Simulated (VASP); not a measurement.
These are LDA (Ceperley-Alder, Perdew-Zunger), VASP's LDA PAW potentials (set 64) (plane waves; VASP) values and carry that method's errors.

VASP input:

File POSCAR:
```
GaSb
1
    0.0000000000     3.0277524035     3.0277524035
    3.0277524035     0.0000000000     3.0277524035
    3.0277524035     3.0277524035     0.0000000000
Ga Sb
1 1
Direct
  0.0000000000   0.0000000000   0.0000000000
  0.2500000000   0.2500000000   0.2500000000
```

File KPOINTS:
```
kpoints
0
Gamma
  8 8 8
```

INCAR:
```
SYSTEM=GaSb
PREC=Accurate; ENCUT=520; LREAL=.FALSE.
LASPH=.TRUE.
EDIFF=1E-7; NELM=100; ALGO=Normal
LMAXMIX=4
ISMEAR=0; SIGMA=0.05
ISIF=2
LWAVE=.FALSE.; LCHARG=.FALSE.
```

POTCAR, in this order: Ga_d Sb (LDA.64 set). Program: vasp_std.

Output

File OUTCAR:
```
 ion  position               nearest neighbor table
   1  0.000  0.000  0.000-   2 2.62   2 2.62   2 2.62   2 2.62
   2  0.250  0.250  0.250-   1 2.62   1 2.62   1 2.62   1 2.62
  LATTYP: Found a face centered cubic cell.
 ALAT       =     6.0555048070
 Subroutine PRICEL returns:
 Original cell was already a primitive cell.
 Subroutine GETGRP returns: Found 24 space group operations
The static configuration has the point symmetry T_d .
The dynamic configuration has the point symmetry T_d .
 Subroutine INISYM returns: Found 24 space group operations
 Subroutine IBZKPT returns following result:
 Found     29 irreducible k-points:

 Following reciprocal coordinates:
            Coordinates               Weight
  0.000000  0.000000  0.000000      1.000000
  0.125000  0.000000  0.000000      8.000000
  0.250000  0.000000  0.000000      8.000000
  0.375000  0.000000  0.000000      8.000000
  0.500000  0.000000  0.000000      4.000000
  0.125000  0.125000  0.000000      6.000000
  0.250000  0.125000  0.000000     24.000000
  0.375000  0.125000  0.000000     24.000000
  0.500000  0.125000  0.000000     24.000000
 -0.375000  0.125000  0.000000     24.000000
 -0.250000  0.125000  0.000000     24.000000
 -0.125000  0.125000  0.000000     12.000000
  0.250000  0.250000  0.000000      6.000000
  0.375000  0.250000  0.000000     24.000000
  0.500000  0.250000  0.000000     24.000000
 -0.375000  0.250000  0.000000     24.000000
 -0.250000  0.250000  0.000000     12.000000
  0.375000  0.375000  0.000000      6.000000
  0.500000  0.375000  0.000000     24.000000
 -0.375000  0.375000  0.000000     12.000000
  0.500000  0.500000  0.000000      3.000000
  0.375000  0.250000  0.125000     24.000000
  0.500000  0.250000  0.125000     48.000000
 -0.375000  0.250000  0.125000     24.000000
  0.500000  0.375000  0.125000     24.000000
 -0.375000  0.375000  0.125000     48.000000
 -0.250000  0.375000  0.125000     24.000000
 -0.375000  0.500000  0.125000     12.000000
 -0.250000  0.500000  0.250000      6.000000
   k-points           NKPTS =     29   k-points in BZ     NKDIM =     29   number of bands    NBANDS=     13
   number of dos      NEDOS =    301   number of ions     NIONS =      2
   total plane-waves  NPLWV =  32768
   dimension x,y,z NGX =    32 NGY =   32 NGZ =   32
   dimension x,y,z NGXF=    64 NGYF=   64 NGZF=   64
   ions per type =               1   1
   PREC   = accura    normal or accurate (medium, high low for compatibility)
   ISTART =      0    job   : 0-new  1-cont  2-samecut
   ICHARG =      2    charge: 1-file 2-atom 10-const
   ISPIN  =      1    spin polarized calculation?
   LNONCOLLINEAR =      F non collinear calculations
   LSORBIT =      F    spin-orbit coupling
   INIWAV =      1    electr: 0-lowe 1-rand  2-diag
   ENCUT  =  520.0 eV  38.22 Ry    6.18 a.u.   7.96  7.96  7.96*2*pi/ulx,y,z
   NELM   =    100;   NELMIN=  2; NELMDL= -5     # of ELM steps
   EDIFF  = 0.1E-06   stopping-criterion for ELM
   LREAL  =      F    real-space projection
   NLSPLINE    = F    spline interpolate recip. space projectors
   LMAXMIX     =    4 max onsite mixed and CHGCAR
   VOSKOWN=      0    Vosko Wilk Nusair interpolation
   EDIFFG = 0.1E-05   stopping-criterion for IOM
   NSW    =      0    number of steps for IOM
   NBLOCK =      1;   KBLOCK =      1    inner block; outer block
   IBRION =     -1    ionic relax: 0-MD 1-quasi-New 2-CG
   NFREE  =      0    steps in history (QN), initial steepest desc. (CG)
   ISIF   =      2    stress and relaxation
   ISYM   =      2    0-nonsym 1-usesym 2-fastsym
   TEIN   =    0.0    initial temperature
   TEBEG  =    0.0;   TEEND  =   0.0 temperature during run
   SMASS  =  -3.00    Nose mass-parameter (am)
...
```

**OSZICAR**
```
       N       E                     dE             d eps       ncg     rms          rms(c)
DAV:   1     0.777066995571E+02    0.77707E+02   -0.89603E+03   762   0.172E+03
DAV:   2    -0.282591110419E+01   -0.80533E+02   -0.78208E+02   817   0.309E+02
DAV:   3    -0.868707414504E+01   -0.58612E+01   -0.58224E+01   929   0.734E+01
DAV:   4    -0.879242380550E+01   -0.10535E+00   -0.10530E+00   843   0.109E+01
DAV:   5    -0.879563577236E+01   -0.32120E-02   -0.32119E-02   969   0.173E+00    0.344E+00
DAV:   6    -0.870413772677E+01    0.91498E-01   -0.85652E-02  1041   0.525E+00    0.200E+00
DAV:   7    -0.866676393865E+01    0.37374E-01   -0.65375E-02   849   0.218E+00    0.303E-01
DAV:   8    -0.866645742769E+01    0.30651E-03   -0.50206E-03   948   0.104E+00    0.939E-02
DAV:   9    -0.866652964406E+01   -0.72216E-04   -0.36834E-04   843   0.188E-01    0.335E-02
DAV:  10    -0.866652652537E+01    0.31187E-05   -0.19033E-05   918   0.416E-02    0.101E-02
DAV:  11    -0.866652986464E+01   -0.33393E-05   -0.37705E-06   857   0.199E-02    0.426E-03
DAV:  12    -0.866652984792E+01    0.16722E-07   -0.15987E-07   587   0.413E-03
   1 F= -.86665298E+01 E0= -.86664925E+01  d E =-.746161E-04
```

**OUTCAR**
```
------------------------ aborting loop because EDIFF is reached ----------------------------------------
  FORCE on cell =-STRESS in cart. coord.  units (eV):
  Direction    XX          YY          ZZ          XY          YZ          ZX
  --------------------------------------------------------------------------------------
  Total       -0.0074416     -0.0074416     -0.0074416      0.0000000      0.0000000      0.0000000
  in kB       -0.2147765     -0.2147765     -0.2147765      0.0000000      0.0000000      0.0000000
  external PRESSURE =      -0.2147765 kB  Pullay stress =       0.0000000 kB
  volume of cell :       55.51
      direct lattice vectors                 reciprocal lattice vectors
     0.000000000  3.027752404  3.027752404    -0.165138999  0.165138999  0.165138999
     3.027752404  0.000000000  3.027752404     0.165138999 -0.165138999  0.165138999
     3.027752404  3.027752404  0.000000000     0.165138999  0.165138999 -0.165138999
  FREE ENERGIE OF THE ION-ELECTRON SYSTEM (eV)
  ---------------------------------------------------
  free  energy   TOTEN  =        -8.6665298479 eV

  energy  without entropy=       -8.6664552318  energy(sigma->0) =       -8.66649254
```
(Selected blocks of OUTCAR.)

The compound is GaSb in the zinc blende structure. It was relaxed first.
